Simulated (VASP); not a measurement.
Computed with PBE GGA, VASP's PBE PAW potentials (set 64) (plane waves; VASP).

VASP ran on this input.

**INCAR**
```
# general
SYSTEM =GaAs, (111) planes slid
PREC   =Normal
ENCUT  =400
LREAL  =Auto
LASPH  =.True.
SYMPREC=1E-4

# electronic loop
EDIFF  =1E-6
NELM   =100
NELMIN =4
ALGO   =Normal
LMAXMIX=4

# smearing
ISMEAR =0
SIGMA  =0.05

# functional
GGA    =PE

# output
LWAVE  =.False.
LCHARG =.False.
LORBIT =11
LVHAR  =.True.
```

**POSCAR**
```
GaAs, (111) planes slid
1
    3.9951530000     0.0000000000     0.0000000000
   -1.9975770000     3.4599040000     0.0000000000
    1.9975770000     1.1533010000    19.5721740000
Ga As
6 6
Direct
  0.9999238549   0.9999624275   0.0001137176
  0.5553569778   0.2776779889   0.1669650333
  0.1110180857   0.5555090429   0.3334718714
  0.6665816572   0.8332908286   0.5001275142
  0.2221975986   0.1110987993   0.6667046021
  0.7778453609   0.3889231805   0.8332314586
  0.9163995250   0.9581997625   0.1254007125
  0.4722187384   0.2361093692   0.2916728925
  0.0276587599   0.5138298799   0.4585113602
  0.5832774550   0.7916382275   0.6250843176
  0.1390534716   0.0695267358   0.7914197926
  0.6943355150   0.3471677575   0.9584967274
```

File KPOINTS:
```
Automatic
0
G
6 6 1
```

POTCAR, in this order: Ga As (PBE.64 set). Program: vasp_std. Read from the step before: WAVECAR.

What VASP printed:

**OUTCAR**
```
 ion  position               nearest neighbor table
   1  1.000  1.000  0.000-  12 2.45  12 2.45  12 2.45   7 2.45
   2  0.555  0.278  0.167-   8 2.44   7 2.45   7 2.45   7 2.45
   3  0.111  0.556  0.333-   9 2.45   8 2.45   8 2.45   8 2.45
   4  0.667  0.833  0.500-  10 2.45   9 2.45   9 2.45   9 2.45
   5  0.222  0.111  0.667-  11 2.44  10 2.45  10 2.45  10 2.45
   6  0.778  0.389  0.833-  11 2.45  11 2.45  11 2.45  12 2.45
   7  0.916  0.958  0.125-   2 2.45   2 2.45   2 2.45   1 2.45
   8  0.472  0.236  0.292-   2 2.44   3 2.45   3 2.45   3 2.45
   9  0.028  0.514  0.459-   4 2.45   4 2.45   4 2.45   3 2.45
  10  0.583  0.792  0.625-   4 2.45   5 2.45   5 2.45   5 2.45
  11  0.139  0.070  0.791-   5 2.44   6 2.45   6 2.45   6 2.45
  12  0.694  0.347  0.958-   1 2.45   1 2.45   1 2.45   6 2.45
  LATTYP: Found a trigonal (rhomboedric) cell.
 ALAT       =    19.7076230976
 COS(alpha) =     0.9794520550
 Subroutine PRICEL returns:
 Original cell was already a primitive cell.
 Subroutine GETGRP returns: Found  6 space group operations
The static configuration has the point symmetry C_3v.
The dynamic configuration has the point symmetry C_3v.
 Subroutine INISYM returns: Found  6 space group operations
 Subroutine IBZKPT returns following result:
 Found     13 irreducible k-points:

 Following reciprocal coordinates:
            Coordinates               Weight
  0.000000  0.000000  0.000000      1.000000
  0.166667  0.000000 -0.000000      2.000000
  0.333333  0.000000 -0.000000      2.000000
  0.500000  0.000000 -0.000000      1.000000
  0.000000  0.166667 -0.000000      4.000000
  0.166667  0.166667 -0.000000      4.000000
  0.333333  0.166667 -0.000000      4.000000
  0.000000  0.333333 -0.000000      4.000000
  0.166667  0.333333 -0.000000      4.000000
  0.333333  0.333333 -0.000000      2.000000
 -0.166667  0.333333 -0.000000      2.000000
  0.000000  0.500000 -0.000000      2.000000
  0.166667  0.500000 -0.000000      4.000000
...
```

OSZICAR:
```
       N       E                     dE             d eps       ncg     rms          rms(c)
DAV:   1    -0.494057928867E+02   -0.49406E+02   -0.27294E-06   825   0.190E-02    0.159E-03
DAV:   2    -0.494057924405E+02    0.44629E-06   -0.13765E-06   719   0.108E-02    0.698E-04
DAV:   3    -0.494057923818E+02    0.58684E-07   -0.61795E-07   666   0.500E-03    0.710E-04
DAV:   4    -0.494057923897E+02   -0.79783E-08   -0.34816E-07   466   0.309E-03
   1 F= -.49405792E+02 E0= -.49405792E+02  d E =-.106075E-12
```

File OUTCAR:
```
------------------------ aborting loop because EDIFF is reached ----------------------------------------
  FORCE on cell =-STRESS in cart. coord.  units (eV):
  Direction    XX          YY          ZZ          XY          YZ          ZX
  --------------------------------------------------------------------------------------
  Total        6.8964447      6.8964448      7.1681631     -0.0000010     -0.0000001      0.0000002
  in kB       40.8412767     40.8412769     42.4504139     -0.0000059     -0.0000007      0.0000014
  external PRESSURE =      41.3776558 kB  Pullay stress =       0.0000000 kB
  volume of cell :      270.54
      direct lattice vectors                 reciprocal lattice vectors
     3.995153000  0.000000000  0.000000000     0.250303305  0.144512716 -0.034061969
    -1.997577000  3.459904000  0.000000000     0.000000000  0.289025360 -0.017030977
     1.997577000  1.153301000 19.572174000     0.000000000  0.000000000  0.051092945
  FREE ENERGIE OF THE ION-ELECTRON SYSTEM (eV)
  ---------------------------------------------------
  free  energy   TOTEN  =       -49.4057923897 eV

  energy  without entropy=      -49.4057923897  energy(sigma->0) =      -49.40579239

 total charge

# of ion       s       p       d       tot
------------------------------------------
    1        1.084   1.207   0.141   2.431
    2        1.085   1.212   0.142   2.439
    3        1.087   1.208   0.140   2.435
    4        1.087   1.211   0.141   2.438
    5        1.087   1.212   0.141   2.440
    6        1.086   1.205   0.140   2.432
    7        1.209   1.609   0.028   2.846
    8        1.209   1.609   0.029   2.846
    9        1.209   1.609   0.028   2.846
   10        1.209   1.609   0.028   2.846
   11        1.208   1.610   0.029   2.847
   12        1.207   1.610   0.028   2.846
--------------------------------------------------
tot         13.766  16.911   1.015  31.692
```
(Selected blocks of OUTCAR.)

The cell is a supercell, built from GaAs (zinc blende).
